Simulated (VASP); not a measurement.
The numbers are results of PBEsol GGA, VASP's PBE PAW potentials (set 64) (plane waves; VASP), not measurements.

VASP ran on this input.

INCAR:
```
# general
SYSTEM   =  Cu2Te
PREC     =  Accurate
ENCUT    =  400   # plane-wave cut-off (eV)
LREAL    =  .False.
LASPH    =  .True.
ICHARG   =  11   # fixed density

# electronic loop
EDIFF    =  1E-7
NELM     =  100
ALGO     =  Normal   # blocked Davidson
LMAXMIX  =  4   # l cut-off of mixed one-centre charges

# smearing
ISMEAR   =  0   # Gaussian
SIGMA    =  0.05   # width (eV)

# functional
GGA      =  PS   # PBEsol

# output
LWAVE    =  .False.
LCHARG   =  .False.
LORBIT   =  11   # lm-projected
```

**POSCAR**
```
Cu2Te
1
    3.9432811510     0.0000000000    -0.0000000000
   -1.9716405755     3.4149816882     0.0000000000
   -0.0000000000     0.0000000000     3.7844121594
Te Cu
1 2
Direct
  0.0000000000   0.0000000000   0.0000000000
  0.3333330000   0.6666670000   0.3801358864
  0.6666670000   0.3333330000   0.6198641136
```

**KPOINTS**
```
k-points along high-symmetry lines
10
Line-mode
Reciprocal
  0.000000   0.000000   0.000000 ! GAMMA
  0.500000   0.000000   0.000000 ! M

  0.500000   0.000000   0.000000 ! M
  0.333333   0.333333   0.000000 ! K

  0.333333   0.333333   0.000000 ! K
  0.000000   0.000000   0.000000 ! GAMMA

  0.000000   0.000000   0.000000 ! GAMMA
  0.000000   0.000000   0.500000 ! A

  0.000000   0.000000   0.500000 ! A
  0.500000   0.000000   0.500000 ! L

  0.500000   0.000000   0.500000 ! L
  0.333333   0.333333   0.500000 ! H

  0.333333   0.333333   0.500000 ! H
  0.000000   0.000000   0.500000 ! A

  0.500000   0.000000   0.500000 ! L
  0.500000   0.000000   0.000000 ! M

  0.333333   0.333333   0.500000 ! H
  0.333333   0.333333   0.000000 ! K
```

POTCAR, in this order: Te Cu (PBE.64 set). Program: vasp_std. Read from the step before: CHGCAR.

Output of the run:

OSZICAR:
```
       N       E                     dE             d eps       ncg     rms          rms(c)
DAV:   1     0.162008576135E+03    0.16201E+03   -0.10779E+04  3256   0.175E+03
DAV:   2    -0.268176187270E+01   -0.16469E+03   -0.16073E+03  3262   0.324E+02
DAV:   3    -0.104934791108E+02   -0.78117E+01   -0.75853E+01  4044   0.945E+01
DAV:   4    -0.107094313961E+02   -0.21595E+00   -0.21321E+00  4128   0.132E+01
DAV:   5    -0.107157451818E+02   -0.63138E-02   -0.63119E-02  4286   0.214E+00
DAV:   6    -0.107160068963E+02   -0.26171E-03   -0.26171E-03  4424   0.366E-01
DAV:   7    -0.107160113354E+02   -0.44391E-05   -0.44391E-05  4358   0.421E-02
DAV:   8    -0.107160114146E+02   -0.79218E-07   -0.79433E-07  3412   0.475E-03
   1 F= -.10716011E+02 E0= -.10712287E+02  d E =-.744946E-02
```

File OUTCAR:
```
 val. band max:        8.4116827836   @ k =   0.1111   0.0000   0.5000

 cond. band min:       8.4226973095   @ k =   0.0370   0.0370   0.0000



 k-point     1 :       0.0000    0.0000    0.0000
  band No.  band energies     occupation
      1      -5.2752      2.00000
      2       4.0984      2.00000
      3       4.0984      2.00000
      4       4.2477      2.00000
      5       4.5673      2.00000
      6       4.5673      2.00000
      7       4.8495      2.00000
      8       5.1844      2.00000
      9       5.1844      2.00000
     10       5.7548      2.00000
     11       5.7548      2.00000
     12       6.8559      2.00000
     13       7.0540      2.00000
     14       8.5882      0.00000
     15       8.5883      0.00000
     16      11.8684      0.00000
     17      11.8684      0.00000
     18      12.2172      0.00000

 k-point     2 :       0.0556    0.0000    0.0000
  band No.  band energies     occupation
      1      -5.2455      2.00000
      2       4.0032      2.00000
      3       4.1045      2.00000
      4       4.2219      2.00000
      5       4.5789      2.00000
      6       4.6054      2.00000
      7       4.8195      2.00000
      8       5.1815      2.00000
      9       5.1953      2.00000
     10       5.7453      2.00000
     11       5.7515      2.00000
     12       6.8759      2.00000
     13       7.0514      2.00000
     14       8.4678      0.12015
     15       8.5200      0.00244
     16      11.7641      0.00000
     17      12.0444      0.00000
     18      12.3644      0.00000

 k-point     3 :       0.1111    0.0000    0.0000
  band No.  band energies     occupation
      1      -5.1575      2.00000
      2       3.7298      2.00000
      3       4.1211      2.00000
      4       4.1739      2.00000
      5       4.6146      2.00000
      6       4.6678      2.00000
      7       4.7590      2.00000
      8       5.1736      2.00000
      9       5.2250      2.00000
     10       5.7177      2.00000
...
```

The density is held fixed in this step, so its total energy and stress have no physical meaning. Band 14 crosses the Fermi level, so this is a metal: the "val. band max" and "cond. band min" lines only give the states nearest the Fermi level, not the edges of a gap. Unless said otherwise, spin-orbit coupling is left out, though it shifts the bands of the heavy elements here.

The structure was generated: Cu2Te was put into the CdI2 type (P-3m1), which need not be its known phase. It was relaxed first, which changed the volume by -32 %: the layers closed up into a bonded network, with Cu–Cu distances of 2.45 Å, so it is no longer a layered crystal.
